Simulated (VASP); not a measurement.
VASP runs on Se (space group R-3) share one base input (PBEsol GGA, plane waves, VASP's PBE PAW potentials (set 64)) and change the settings named in each case.

POSCAR:
```
Se
1.0
  5.7870940000   3.3411800000   1.6507600000
 -5.7870940000   3.3411800000   1.6507600000
  0.0000000000  -6.6823610000   1.6507600000
Se
6
Cart
  0.7131435936   4.6428702235   2.7531045128
 -0.7131435936  -4.6428712235   2.1991754872
 -4.3774157725  -1.7038354669   2.7531045128
  4.3774157725   1.7038344669   2.1991754872
  3.6642721789  -2.9390364243   2.7531045128
 -3.6642721789   2.9390354243   2.1991754872
```

File KPOINTS:
```
Automatic mesh
0
Gamma
3 3 3
0 0 0
```

**INCAR**
```
! general
SYSTEM  = Se
PREC    = Accurate
ENCUT   = 300
LREAL   = .False.
LASPH   = .True.

! electronic loop
EDIFF   = 1E-6
NELM    = 100
ALGO    = Normal
LMAXMIX = 4

! smearing
ISMEAR  = -1
SIGMA   = 0.01

! functional
GGA     = PS

! ions
ISIF    = 2

! output
LWAVE   = .False.
LCHARG  = .False.
```

POTCAR, in this order: Se (PBE.64 set). Program: vasp_std.

```tsv
change	E(σ→0) (eV/atom)	pressure (GPa)	largest force (eV/Å)
base run	-3.7571	-3.44	0.517
GGA removed, POTCAR Se (LDA.64 set)	-4.0029	-4.62	0.582
GGA_COMPAT = .FALSE., LNONCOLLINEAR = .TRUE., LSORBIT = .TRUE., MAGMOM = 0.0 0.0 0.0 0.0 0.0 0.0 0.0 0.0 0.0 0.0 0.0 0.0 0.0 0.0 0.0 0.0 0.0 0.0, program vasp_ncl	-3.7802	-3.36	0.496
KPOINTS 1×1×1 Γ-centred mesh	-3.3068	-0.44	0.640
```
 Energies of different potentials or functionals have different zeros.

Left out are runs that ran out of time, are held back, or changed the cell or the kind of run, fixed moments of cells without a moment, rows past the twelfth, gaps on odd meshes, pressures of charged cells and columns that move by less than the noise.

The structure comes from a computed database's Se entry (R-3); how it stands against other phases isn't given here. The cell was not relaxed at this level, forces remain on its atoms, its lattice was scaled by up to 2.5 %.
